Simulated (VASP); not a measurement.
A cell of CsBr (CsCl type) near equilibrium:

```yaml
crystal:
  lattice:
    - [4.38646, 0.00000, 0.00000]
    - [0.00000, 4.38646, 0.00000]
    - [0.00000, 0.00000, 4.38646]
  atoms:
    - { symbol: Cs, position: [0.00000, 0.00000, 0.00000] }
    - { symbol: Br, position: [0.50000, 0.50000, 0.50000] }
```

Method: PBE GGA, VASP's PBE PAW potentials (set 64) (plane waves; VASP).

Unless said otherwise, spin-orbit coupling is left out, though it shifts the bands of the heavy elements here.

| run | ΔE (meV/atom) | σxx | σyy | σzz | largest shear component, with its sign (GPa) | largest force (eV/Å) | gap (eV) |
|---|---|---|---|---|---|---|---|
| as it is | 0.0 | 0.06 | 0.06 | 0.06 | 0.00 | 0.000 | 4.25 |
| after one change | 2.5 | -0.53 | -0.11 | -0.53 | 0.00 | 0.000 | 4.06 |
Stress is in GPa, positive when the cell is compressed; gaps are those on the k-mesh, and 0.00 means metallic.

### Question
What was changed between the two runs?
(A) biaxial strain of +2.0 % in the xz plane
(B) atom 2 (Br) moved by 0.075 Å along x
(C) biaxial strain of -4.0 % in the xy plane
(D) shear strain γ_xy = +0.5 %

### Answer
A, biaxial strain of +2.0 % in the xz plane

The compound is CsBr in the CsCl type structure.
